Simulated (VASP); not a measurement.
# TlRu (P-6m2) in VASP: reference runs

Aim: a first look at TlRu with PBE, on the cell as given.

Program: VASP 6.6.1. These are calculated values, not measurements. Logs are shortened: lines on timing, memory, paths and dates and some standing lists are left out, and cuts for length are marked.

## (1) The crystal as given

Symmetry: P-6m2, No. 187, hexagonal system. The conventional cell has a = 3.658 Å, b = 3.658 Å, c = 3.715 Å, α = 90.00°, β = 90.00°, γ = 120.00°. Around Tl (site symmetry -6m2) lie 6 Ru at 2.81 Å. Ru (site symmetry -6m2) is surrounded by 6 Tl at 2.81 Å.

The cell was built by a generator and needn't be a form met in nature.

## (2) Single point, PBE

Contents of INCAR:

```
PREC = Accurate ; ENCUT = 520
EDIFF = 1E-7 ; ISMEAR = -1
SIGMA = 0.05 ; LREAL = F
LASPH = T ; NELM = 80
ALGO = Normal ; ISIF = 2
LWAVE = F ; LCHARG = F
GGA = PE ; NBANDS = 20
```

Contents of KPOINTS:

```
regular mesh
0
Gamma
  8 8 7
```

Contents of POSCAR:

```
TlRu
1.0
    3.6584518000      0.0000000000      0.0000000000
   -1.8292259000      3.1683122000      0.0000000000
    0.0000000000      0.0000000000      3.7152154200
Tl Ru
1 1
Direct
    0.0000000000      0.0000000000      0.5000000000
    0.6666666700      0.3333333300      0.0000000000
```

Potentials or basis: VASP PAW PBE potentials, release 64 (Tl_d, Ru_pv).

Command:

```console
> cat potpaw_PBE.64/Tl_d/POTCAR potpaw_PBE.64/Ru_pv/POTCAR > POTCAR
> mpirun -np 1 vasp_std > vasp.out
```

OUTCAR:

```text
PREC = Accurate
   ENCUT = 520
   EDIFF = 1E-7
   ISMEAR = -1
   LREAL = F
   LASPH = T
   NELM = 80
   ISIF = 2
   GGA = PE

 ion  position               nearest neighbor table
   1  0.000  0.000  0.500-   2 2.81   2 2.81   2 2.81   2 2.81   2 2.81   2 2.81
   2  0.667  0.333  0.000-   1 2.81   1 2.81   1 2.81   1 2.81   1 2.81   1 2.81

  LATTYP: Found a hexagonal cell.
 ALAT       =     3.6584518000
 C/A-ratio  =     1.0155157490

  Lattice vectors:

 A1 = (   3.6584518000,   0.0000000000,   0.0000000000)
 A2 = (  -1.8292259000,   3.1683122000,   0.0000000000)
 A3 = (   0.0000000000,   0.0000000000,   3.7152154200)

Analysis of symmetry for initial positions (statically):
=====================================================================
 Subroutine PRICEL returns:
 Original cell was already a primitive cell.

 Routine SETGRP: Setting up the symmetry group for a
 hexagonal supercell.

 Subroutine GETGRP returns: Found 12 space group operations
 (whereof 12 operations were pure point group operations)
 out of a pool of 24 trial point group operations.

The static configuration has the point symmetry D_3h.

Analysis of symmetry for dynamics (positions and initial velocities):
=====================================================================
 Subroutine PRICEL returns:
 Original cell was already a primitive cell.

 Routine SETGRP: Setting up the symmetry group for a
 hexagonal supercell.

 Subroutine GETGRP returns: Found 12 space group operations
 (whereof 12 operations were pure point group operations)
 out of a pool of 24 trial point group operations.

The dynamic configuration has the point symmetry D_3h.

 Subroutine INISYM returns: Found 12 space group operations
 (whereof 12 operations are pure point group operations),
 and found     1 'primitive' translations

----------------------------------------------------------------------------------------

                                     Primitive cell

  volume of cell :      43.0635

  direct lattice vectors                    reciprocal lattice vectors
     3.658451800  0.000000000  0.000000000     0.273339668  0.157812731  0.000000000
    -1.829225900  3.168312200  0.000000000     0.000000000  0.315625461  0.000000000
     0.000000000  0.000000000  3.715215420     0.000000000  0.000000000  0.269163396

  length of vectors
     3.658451800  3.658451802  3.715215420     0.315625462  0.315625461  0.269163396

  position of ions in fractional coordinates (direct lattice)
     0.000000000  0.000000000  0.500000000
     0.666666670  0.333333330  0.000000000

  ion indices of the primitive-cell ions
   primitive index   ion index
                 1           1
                 2           2

----------------------------------------------------------------------------------------

 KPOINTS: regular mesh

Automatic generation of k-mesh.
 Grid dimensions read from file:
 generate k-points for:    8    8    7

 Generating k-lattice:

  Cartesian coordinates                     Fractional coordinates (reciprocal lattice)
     0.034167458  0.019726591  0.000000000     0.125000000  0.000000000  0.000000000
     0.000000000  0.039453183  0.000000000     0.000000000  0.125000000  0.000000000
     0.000000000  0.000000000  0.038451914     0.000000000  0.000000000  0.142857143

  Length of vectors
     0.039453183  0.039453183  0.038451914

  Shift w.r.t. Gamma in fractional coordinates (k-lattice)
     0.000000000  0.000000000  0.000000000

 Subroutine IBZKPT returns following result:
 ===========================================

 Found     40 irreducible k-points:

 Following reciprocal coordinates:
            Coordinates               Weight
  0.000000  0.000000  0.000000      1.000000
  0.125000  0.000000  0.000000      6.000000
  0.250000  0.000000  0.000000      6.000000
  0.375000  0.000000  0.000000      6.000000
  0.500000  0.000000  0.000000      3.000000
  0.125000  0.125000  0.000000      6.000000
[... 16 lines left out ...]
  0.250000  0.000000  0.285714     12.000000
  0.375000  0.000000  0.285714     12.000000
 [... further k-points ...]
   k-points           NKPTS =     40   k-points in BZ     NKDIM =     40   number of bands    NBANDS=     20
   number of dos      NEDOS =    301   number of ions     NIONS =      2
   total plane-waves  NPLWV =  21952
   dimension x,y,z NGX =    28 NGY =   28 NGZ =   28
   dimension x,y,z NGXF=    56 NGYF=   56 NGZF=   56
   ions per type =               1   1
   NGX,Y,Z   is equivalent  to a cutoff of  12.72, 12.72, 12.53 a.u.
   NGXF,Y,Z  is equivalent  to a cutoff of  25.45, 25.45, 25.06 a.u.
 SYSTEM =  unknown system
   PREC   = accura    normal or accurate (medium, high low for compatibility)
   ISTART =      0    job   : 0-new  1-cont  2-samecut
   ICHARG =      2    charge: 1-file 2-atom 10-const
   ISPIN  =      1    spin polarized calculation?
   LNONCOLLINEAR =      F non collinear calculations
   LSORBIT =      F    spin-orbit coupling
   LASPH  =      T    aspherical Exc in radial PAW
   ENCUT  =  520.0 eV  38.22 Ry    6.18 a.u.   6.80  6.80  6.91*2*pi/ulx,y,z
   NELM   =     80;   NELMIN=  2; NELMDL= -5     # of ELM steps
   EDIFF  = 0.1E-06   stopping-criterion for ELM
   LREAL  =      F    real-space projection
   EDIFFG = 0.1E-05   stopping-criterion for IOM
   NSW    =      0    number of steps for IOM
   IBRION =     -1    ionic relax: 0-MD 1-quasi-New 2-CG
   NFREE  =      0    steps in history (QN), initial steepest desc. (CG)
   ISIF   =      2    stress and relaxation
   ISYM   =      2    0-nonsym 1-usesym 2-fastsym
   POTIM  = 0.5000    time-step for ionic-motion
   TEBEG  =    0.0;   TEEND  =   0.0 temperature during run
   PSTRESS=    0.0 pullay stress
   NELECT =      27.0000    total number of electrons
   NUPDOWN=      -1.0000    fix difference up-down
   EMIN   =  10.00;   EMAX   =-10.00  energy-range for DOS
   EFERMI =   0.00;   METHOD = LEGACY
   ISMEAR =    -1;   SIGMA  =   0.05  broadening in eV -4-tet -1-fermi 0-gaus
   EFERMI_NEDOS =   21; number of points for ismear=-14 and -15
   IALGO  =     38    algorithm
   IMIX   =      4    mixing-type and parameters
     AMIX     =   0.40;   BMIX     =  1.00
     AMIX_MAG =   1.60;   BMIX_MAG =  1.00
  volume/ion in A,a.u.               =      21.53       145.30
  Fermi-wavevector in a.u.,A,eV,Ry     =   1.401177  2.647840 26.712275  1.963297
  Thomas-Fermi vector in A             =   2.524064
   LORBIT       =      0    0 simple, 1 ext, 2 COOP (PROOUT), +10 PAW based schemes
   GGA     = PE    functional components
   LHFCALC =     F    Hartree Fock is set to
   AEXX    =    0.0000 exact exchange contribution
   IVDW    =     0    specifies the selected vdW correction
   LEPSILON=     F    determine dielectric tensor
   LRPA    =     F    only Hartree local field effects (RPA)
 non-spin polarized calculation
  energy-cutoff  :      520.00
  volume of cell :       43.06
 maximum number of plane-waves:      1177
 NGX is ok and might be reduce to    28
   NGX = 13   NGY = 13   NGZ = 13

 number of electron      27.0000004 magnetization

 Free energy of the ion-electron system (eV)
  ---------------------------------------------------
  ext. energy  EPLUGINS =         0.00000000
  ---------------------------------------------------
  free energy    TOTEN  =        -9.59801662 eV

  energy without entropy =       -9.57654322  energy(sigma->0) =       -9.58727992

 E-fermi :   7.4869     XC(G=0): -11.4369

 val. band max:        7.4865003510   @ k =   0.2500   0.1250   0.2857
 cond. band min:       7.5018852676   @ k =   0.5000   0.0000   0.0000
 fundamental gap:      0.0153849166
 Fermi energy:         7.4869496251

 k-point     1 :       0.0000    0.0000    0.0000
  band No.  band energies     occupation
      1     -34.2393      2.00000
      2     -34.2393      2.00000
      3     -34.2281      2.00000
      4      -3.6586      2.00000
      5      -3.3893      2.00000
      6      -3.3893      2.00000
[... 12 lines left out ...]
     19      17.4443      0.00000
     20      19.6380      0.00000

 k-point     2 :       0.1250    0.0000    0.0000
  band No.  band energies     occupation
      1     -34.2434      2.00000
      2     -34.2403      2.00000
      3     -34.2278      2.00000
      4      -3.6321      2.00000
      5      -3.4092      2.00000
      6      -3.3452      2.00000
[... 12 lines left out ...]
     19      17.4675      0.00000
     20      20.1318      0.00000

 k-point     3 :       0.2500    0.0000    0.0000
  band No.  band energies     occupation
      1     -34.2535      2.00000
      2     -34.2427      2.00000
      3     -34.2273      2.00000
      4      -3.6005      2.00000
      5      -3.4338      2.00000
      6      -3.3463      2.00000
[... 12 lines left out ...]
     19      17.5963      0.00000
     20      20.1315      0.00000

 k-point     4 :       0.3750    0.0000    0.0000
  band No.  band energies     occupation
      1     -34.2634      2.00000
      2     -34.2452      2.00000
      3     -34.2267      2.00000
      4      -3.6294      2.00000
      5      -3.4065      2.00000
      6      -3.3863      2.00000
[... 12 lines left out ...]
     19      17.3455      0.00000
     20      20.2155      0.00000

 k-point     5 :       0.5000    0.0000    0.0000
  band No.  band energies     occupation
      1     -34.2676      2.00000
      2     -34.2462      2.00000
      3     -34.2265      2.00000
      4      -3.6521      2.00000
      5      -3.4031      2.00000
      6      -3.3862      2.00000
[... 12 lines left out ...]
     19      17.1002      0.00000
     20      19.6255      0.00000
[... 353 lines left out ...]
      6      -3.4485      2.00000
[... 12 lines left out ...]
     19      19.0645      0.00000
     20      19.7740      0.00000

 k-point    22 :       0.1250    0.0000    0.2857
  band No.  band energies     occupation
      1     -34.2428      2.00000
      2     -34.2398      2.00000
      3     -34.2391      2.00000
      4      -3.4689      2.00000
      5      -3.4130      2.00000
      6      -3.4120      2.00000
[... 12 lines left out ...]
     19      18.7481      0.00000
     20      20.0011      0.00000

 k-point    23 :       0.2500    0.0000    0.2857
  band No.  band energies     occupation
      1     -34.2524      2.00000
      2     -34.2424      2.00000
      3     -34.2379      2.00000
      4      -3.5100      2.00000
      5      -3.4374      2.00000
      6      -3.3765      2.00000
[... 12 lines left out ...]
     19      17.6624      0.00000
     20      20.1059      0.00000

 k-point    24 :       0.3750    0.0000    0.2857
  band No.  band energies     occupation
      1     -34.2620      2.00000
      2     -34.2449      2.00000
      3     -34.2367      2.00000
      4      -3.5539      2.00000
      5      -3.4938      2.00000
      6      -3.3755      2.00000
[... 12 lines left out ...]
     19      17.1875      0.00000
     20      20.2288      0.00000

 [... further k-points ...]

------------------------ aborting loop because EDIFF is reached ----------------------------------------

  FORCE on cell =-STRESS in cart. coord.  units (eV):
  Direction    XX          YY          ZZ          XY          YZ          ZX
  --------------------------------------------------------------------------------------
  -------------------------------------------------------------------------------------
  Total       -2.0109891     -2.0109891     -0.8919567      0.0000000      0.0000000     -0.0000000
  in kB      -74.8188445    -74.8188446    -33.1852482      0.0000000      0.0000000     -0.0000000
  external PRESSURE =     -60.9409791 kB  Pullay stress =       0.0000000 kB

 VOLUME and BASIS-vectors are now :
 -----------------------------------------------------------------------------
  energy-cutoff  :      520.00
  volume of cell :       43.06
      direct lattice vectors                 reciprocal lattice vectors
     3.658451800  0.000000000  0.000000000     0.273339668  0.157812731  0.000000000
    -1.829225900  3.168312200  0.000000000     0.000000000  0.315625461  0.000000000
     0.000000000  0.000000000  3.715215420     0.000000000  0.000000000  0.269163396

 POSITION                                       TOTAL-FORCE (eV/Angst)
 -----------------------------------------------------------------------------------
      0.00000      0.00000      1.85761         0.000000     -0.000000      0.000000
      1.82923      1.05610      0.00000        -0.000000      0.000000      0.000000
 -----------------------------------------------------------------------------------
    total drift:                               -0.000021      0.000012     -0.000000

  FREE ENERGIE OF THE ION-ELECTRON SYSTEM (eV)
  ---------------------------------------------------
  free  energy   TOTEN  =        -9.5980166186 eV

  energy  without entropy=       -9.5765432208  energy(sigma->0) =       -9.58727992
```

Wall time 21 s (1 thread of AMD EPYC 7R13 (Zen 3), shared host); peak memory 0.14 GiB.

What came out:

| Item | Value |
| --- | --- |
| Free energy | -9.5980 eV |
| Pressure | -6.1 GPa |
| Band gap on the k mesh | none (metal or under the smearing width) |

The run has no spin-orbit coupling, so splittings on Tl are missing.
